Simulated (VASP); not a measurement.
Method: PBE GGA, VASP's PBE PAW potentials (set 64) (plane waves; VASP).

The input files of a VASP run:

**INCAR**
```
ALGO  =  Normal
EDIFF  =  1E-5
EDIFFG  =  -0.03
ENCUT  =  450
GGA  =  PE
IBRION  =  2
ISIF  =  2
ISMEAR  =  0
LASPH  =  T
LCHARG  =  F
LREAL  =  Auto
LWAVE  =  T
NELM  =  100
NELMIN  =  4
NSW  =  70
PREC  =  Normal
SIGMA  =  0.05
SYMPREC  =  1E-4
SYSTEM  =  F2
```

POSCAR:
```
F2
1.0
 12.0000000000   0.0000000000   0.0000000000
  0.0000000000  12.5000000000   0.0000000000
  0.0000000000   0.0000000000  13.0000000000
F
2
Direct
  0.5000000000   0.5000000000   0.5546390000
  0.5000000000   0.5000000000   0.4453610000
```

KPOINTS:
```
Automatic mesh
0
Gamma
1 1 1
0 0 0
```

POTCAR, in this order: F (PBE.64 set). Program: vasp_gam.

The run wrote:

**OSZICAR**
```
       N       E                     dE             d eps       ncg     rms          rms(c)
DAV:   1     0.192894857612E+03    0.19289E+03   -0.31010E+03    30   0.646E+02
DAV:   2     0.668570333661E+02   -0.12604E+03   -0.12465E+03    38   0.117E+02
DAV:   3    -0.180033533708E+00   -0.67037E+02   -0.66979E+02    36   0.125E+02
DAV:   4    -0.439633190706E+01   -0.42163E+01   -0.42056E+01    28   0.385E+01
DAV:   5    -0.444345862861E+01   -0.47127E-01   -0.47127E-01    30   0.410E+00    0.794E+00
DAV:   6    -0.378595191803E+01    0.65751E+00   -0.33258E-01    30   0.656E+00    0.446E+00
DAV:   7    -0.360951847412E+01    0.17643E+00   -0.38454E-01    22   0.709E+00    0.473E-01
DAV:   8    -0.360896263965E+01    0.55583E-03   -0.50994E-02    22   0.184E+00    0.872E-02
DAV:   9    -0.360923139371E+01   -0.26875E-03   -0.59879E-04    36   0.209E-01    0.498E-02
DAV:  10    -0.360987722948E+01   -0.64584E-03   -0.12818E-04    36   0.101E-01    0.145E-02
DAV:  11    -0.361015787780E+01   -0.28065E-03   -0.30192E-05    36   0.438E-02    0.744E-03
DAV:  12    -0.361028159557E+01   -0.12372E-03   -0.33605E-06    14   0.155E-02    0.404E-03
DAV:  13    -0.361058386529E+01   -0.30227E-03   -0.37107E-05    22   0.321E-02    0.223E-03
DAV:  14    -0.361063840373E+01   -0.54538E-04   -0.36791E-06    30   0.125E-02    0.205E-03
DAV:  15    -0.361068813681E+01   -0.49733E-04   -0.18046E-06    25   0.897E-03    0.923E-04
DAV:  16    -0.361069823676E+01   -0.10100E-04   -0.17148E-07    17   0.310E-03    0.637E-04
DAV:  17    -0.361070580939E+01   -0.75726E-05   -0.21994E-07    17   0.273E-03
   1 F= -.36107058E+01 E0= -.36107058E+01  d E =-.361071E+01
       N       E                     dE             d eps       ncg     rms          rms(c)
DAV:   1    -0.360919629473E+01    0.15019E-02   -0.56664E-01    25   0.785E+00    0.245E-01
DAV:   2    -0.360865903233E+01    0.53726E-03   -0.76019E-03    22   0.931E-01    0.140E-01
DAV:   3    -0.360947314555E+01   -0.81411E-03   -0.21037E-04    22   0.152E-01    0.396E-02
DAV:   4    -0.360963789613E+01   -0.16475E-03   -0.19253E-05    25   0.526E-02    0.101E-02
DAV:   5    -0.360968605492E+01   -0.48159E-04   -0.40487E-06    17   0.259E-02    0.185E-03
DAV:   6    -0.360968907657E+01   -0.30216E-05   -0.38480E-07    17   0.609E-03
   2 F= -.36096891E+01 E0= -.36096891E+01  d E =0.101673E-02
       N       E                     dE             d eps       ncg     rms          rms(c)
DAV:   1    -0.361066393235E+01   -0.97788E-03   -0.28400E-01    22   0.556E+00    0.172E-01
DAV:   2    -0.361035222512E+01    0.31171E-03   -0.37206E-03    22   0.646E-01    0.994E-02
DAV:   3    -0.361075794230E+01   -0.40572E-03   -0.12742E-04    22   0.117E-01    0.271E-02
DAV:   4    -0.361088129875E+01   -0.12336E-03   -0.87985E-06    22   0.352E-02    0.784E-03
DAV:   5    -0.361092404621E+01   -0.42747E-04   -0.18313E-06    14   0.171E-02    0.118E-03
DAV:   6    -0.361092505803E+01   -0.10118E-05   -0.26384E-07    17   0.537E-03
   3 F= -.36109251E+01 E0= -.36109251E+01  d E =-.219249E-03
```

OUTCAR:
```
------------------------ aborting loop because EDIFF is reached ----------------------------------------
  FORCE on cell =-STRESS in cart. coord.  units (eV):
  Direction    XX          YY          ZZ          XY          YZ          ZX
  --------------------------------------------------------------------------------------
  Total       -0.8671485     -0.9118836     -0.5340265      0.0000000      0.0000000      0.0000000
  in kB       -0.7124747     -0.7492304     -0.4387718      0.0000000      0.0000000      0.0000000
  external PRESSURE =      -0.6334923 kB  Pullay stress =       0.0000000 kB
  volume of cell :     1950.00
      direct lattice vectors                 reciprocal lattice vectors
    12.000000000  0.000000000  0.000000000     0.083333333  0.000000000  0.000000000
     0.000000000 12.500000000  0.000000000     0.000000000  0.080000000  0.000000000
     0.000000000  0.000000000 13.000000000     0.000000000  0.000000000  0.076923077
 POSITION                                       TOTAL-FORCE (eV/Angst)
 -----------------------------------------------------------------------------------
      6.00000      6.25000      7.21205         0.000000     -0.000000      0.002473
      6.00000      6.25000      5.78795         0.000000      0.000000     -0.002473
 -----------------------------------------------------------------------------------
    total drift:                                0.000000     -0.000000      0.000000
  FREE ENERGIE OF THE ION-ELECTRON SYSTEM (eV)
  ---------------------------------------------------
  free  energy   TOTEN  =        -3.6109250580 eV

  energy  without entropy=       -3.6109250580  energy(sigma->0) =       -3.61092506

 reached required accuracy - stopping structural energy minimisation
```
(Selected blocks of OUTCAR.)

**CONTCAR**
```
F2
   1.00000000000000
    12.0000000000000000    0.0000000000000000    0.0000000000000000
     0.0000000000000000   12.5000000000000000    0.0000000000000000
     0.0000000000000000    0.0000000000000000   13.0000000000000000
  F
     2
Direct
     0.5000000000000000    0.5000000000000000    0.5547734122627737
     0.5000000000000000    0.5000000000000000    0.4452265877372262
```

At this cut-off the stress carries a Pulay error, which pulls relaxed volumes low.

The cell is a molecule in a box.
